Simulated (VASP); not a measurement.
Calculation: PBE GGA, VASP's PBE PAW potentials (set 64) (plane waves; VASP 6.6.1).

A VASP calculation is set up with these files.

File POSCAR:
```
PbS
1.0
  0.0000000000   2.9307960000   2.9307960000
  2.9307960000   0.0000000000   2.9307960000
  2.9307960000   2.9307960000   0.0000000000
Pb S
1 1
Cart
  0.0000000000   0.0000000000   0.0000000000
  2.9307960000   2.9307960000   2.9307960000
```

File KPOINTS:
```
Automatic mesh
0
Gamma
5 5 5
0 0 0
```

### INCAR
```
SYSTEM = PbS
PREC = Accurate; ENCUT = 300; LREAL = .FALSE.
LASPH = .TRUE.
EDIFF = 1E-8; NELM = 100; ALGO = Normal
LMAXMIX = 4
ISMEAR = -1; SIGMA = 0.01
GGA = PE
IBRION = 8; NSW = 1; ISIF = 2
LWAVE = .FALSE.; LCHARG = .FALSE.
LEPSILON = .TRUE.
```

POTCAR, in this order: Pb_d S (PBE.64 set). Program: vasp_std.

Output of the run:

OUTCAR:
```
 ion  position               nearest neighbor table
   1  0.000  0.000  0.000-   2 2.93   2 2.93   2 2.93   2 2.93   2 2.93   2 2.93
   2  0.500  0.500  0.500-   1 2.93   1 2.93   1 2.93   1 2.93   1 2.93   1 2.93
  LATTYP: Found a face centered cubic cell.
 ALAT       =     5.8615920000
 Subroutine PRICEL returns:
 Original cell was already a primitive cell.
 Subroutine GETGRP returns: Found 48 space group operations
The static configuration has the point symmetry O_h .
The dynamic configuration has the point symmetry O_h .
 Subroutine INISYM returns: Found 48 space group operations
 Subroutine IBZKPT returns following result:
 Found     10 irreducible k-points:

 Following reciprocal coordinates:
            Coordinates               Weight
  0.000000  0.000000  0.000000      1.000000
  0.200000  0.000000  0.000000      8.000000
  0.400000  0.000000  0.000000      8.000000
  0.200000  0.200000  0.000000      6.000000
  0.400000  0.200000  0.000000     24.000000
 -0.400000  0.200000  0.000000     24.000000
 -0.200000  0.200000  0.000000     12.000000
  0.400000  0.400000  0.000000      6.000000
 -0.400000  0.400000  0.000000     12.000000
...
```

**OUTCAR**
```


 HEAD OF MICROSCOPIC STATIC DIELECTRIC TENSOR (INDEPENDENT PARTICLE, excluding Hartree and local field effects)
 ------------------------------------------------------
          14.807479     0.000000     0.000000
           0.000000    14.807479     0.000000
           0.000000     0.000000    14.807479
 ------------------------------------------------------

 MACROSCOPIC STATIC DIELECTRIC TENSOR (including local field effects in DFT)
 ------------------------------------------------------
          14.150141    -0.000000     0.000000
          -0.000000    14.150141     0.000000
          -0.000000     0.000000    14.150141
 ------------------------------------------------------

 PIEZOELECTRIC TENSOR (including local field effects)  for field in x, y, z        (e  Angst)
          XX          YY          ZZ          XY          YZ          ZX
  --------------------------------------------------------------------------------
  x     0.00000     0.00000     0.00000     0.00000     0.00000     0.00000
  y     0.00000     0.00000     0.00000     0.00000     0.00000     0.00000
  z     0.00000     0.00000     0.00000     0.00000     0.00000     0.00000

 PIEZOELECTRIC TENSOR (including local field effects)  for field in x, y, z        (C/m^2)
          XX          YY          ZZ          XY          YZ          ZX
  --------------------------------------------------------------------------------
  x     0.00000     0.00000     0.00000     0.00000     0.00000     0.00000
  y     0.00000     0.00000     0.00000     0.00000     0.00000     0.00000
  z     0.00000     0.00000     0.00000     0.00000     0.00000     0.00000

 BORN EFFECTIVE CHARGES (including local field effects) (in |e|, cummulative output)
 ---------------------------------------------------------------------------------
 ion    1
    1     4.34395     0.00000     0.00000
    2     0.00000     4.34395     0.00000
    3     0.00000     0.00000     4.34395
 ion    2
    1    -4.34395     0.00000     0.00000
    2     0.00000    -4.34395     0.00000
    3     0.00000     0.00000    -4.34395

   1 f  =    2.733960 THz    17.177978 2PiTHz   91.195093 cm-1    11.306745 meV

   2 f  =    2.733960 THz    17.177978 2PiTHz   91.195093 cm-1    11.306745 meV

   3 f  =    2.733960 THz    17.177978 2PiTHz   91.195093 cm-1    11.306745 meV

   4 f/i=    0.003270 THz     0.020546 2PiTHz    0.109076 cm-1     0.013524 meV

   5 f/i=    0.003270 THz     0.020546 2PiTHz    0.109076 cm-1     0.013524 meV

   6 f/i=    0.003270 THz     0.020546 2PiTHz    0.109076 cm-1     0.013524 meV

 MACROSCOPIC STATIC DIELECTRIC TENSOR IONIC CONTRIBUTION
 ------------------------------------------------------
          80.062198     0.000000     0.000000
           0.000000    80.062198     0.000000
           0.000000     0.000000    80.062198
 ------------------------------------------------------

 ELASTIC MODULI CONTR FROM IONIC RELAXATION (kBar)
 Direction    XX          YY          ZZ          XY          YZ          ZX
 --------------------------------------------------------------------------------
 XX           0.0000      0.0000      0.0000      0.0000      0.0000      0.0000
 YY           0.0000      0.0000      0.0000      0.0000      0.0000      0.0000
 ZZ           0.0000      0.0000      0.0000      0.0000      0.0000      0.0000
 XY           0.0000      0.0000      0.0000      0.0000      0.0000      0.0000
 YZ           0.0000      0.0000      0.0000      0.0000      0.0000      0.0000
 ZX           0.0000      0.0000      0.0000      0.0000      0.0000      0.0000
 --------------------------------------------------------------------------------

 PIEZOELECTRIC TENSOR IONIC CONTR  for field in x, y, z        (C/m^2)
          XX          YY          ZZ          XY          YZ          ZX
  --------------------------------------------------------------------------------
  x     0.00000     0.00000     0.00000     0.00000     0.00000     0.00000
  y     0.00000     0.00000     0.00000     0.00000     0.00000     0.00000
  z     0.00000     0.00000     0.00000     0.00000     0.00000     0.00000
```
(Selected blocks of OUTCAR.)

OUTCAR:
```
 val. band max:        5.8821670996   @ k =   0.4000   0.0000   0.0000

 cond. band min:       7.1537062612   @ k =   0.4000   0.0000   0.0000


 Fermi energy:         6.1726318267

 k-point     1 :       0.0000    0.0000    0.0000
  band No.  band energies     occupation
      1     -10.5791      2.00000
      2     -10.5791      2.00000
      3     -10.5791      2.00000
      4     -10.5647      2.00000
      5     -10.5647      2.00000
      6      -7.6374      2.00000
      7       0.3198      2.00000
      8       3.9367      2.00000
      9       3.9367      2.00000
     10       3.9367      2.00000
     11      11.6137      0.00000
     12      11.6137      0.00000
     13      11.6137      0.00000
     14      12.9393      0.00000

 k-point     2 :       0.2000    0.0000    0.0000
  band No.  band energies     occupation
      1     -10.5805      2.00000
      2     -10.5805      2.00000
      3     -10.5772      2.00000
      4     -10.5565      2.00000
      5     -10.5565      2.00000
      6      -7.2865      2.00000
      7      -0.8156      2.00000
      8       4.0504      2.00000
      9       4.0504      2.00000
     10       4.7706      2.00000
     11       9.2657      0.00000
     12       9.9835      0.00000
     13       9.9835      0.00000
     14      12.9647      0.00000

 k-point     3 :       0.4000    0.0000    0.0000
  band No.  band energies     occupation
      1     -10.5996      2.00000
      2     -10.5996      2.00000
      3     -10.5766      2.00000
      4     -10.5290      2.00000
      5     -10.5290      2.00000
      6      -6.4977      2.00000
      7      -2.4612      2.00000
      8       4.3022      2.00000
      9       4.3022      2.00000
     10       5.8822      2.00000
     11       7.1537      0.00000
     12       8.4113      0.00000
     13       8.4113      0.00000
     14      14.2673      0.00000

 k-point     4 :       0.2000    0.2000    0.0000
  band No.  band energies     occupation
...
```

At this cut-off the stress carries a Pulay error, which pulls relaxed volumes low. The Γ-centred 5×5×5 mesh misses the L point, where rocksalt PbS has its band edges, so the gap between the printed band edges is far too large. The dielectric response, Born charges and optical phonon frequency aren't converged in the k-mesh either. Unless said otherwise, spin-orbit coupling is left out, though it shifts the bands of the heavy elements here.

The structure is a typed PbS crystal. The cell was not relaxed at this level and is compressed (the run gives a pressure of about 3.8 GPa), which also shifts the optical phonon. The run is one of a series of settings (EDIFF = 1E-8, IBRION = 8, LEPSILON = .TRUE., NSW = 1 against the base run), some of them coarse on purpose.
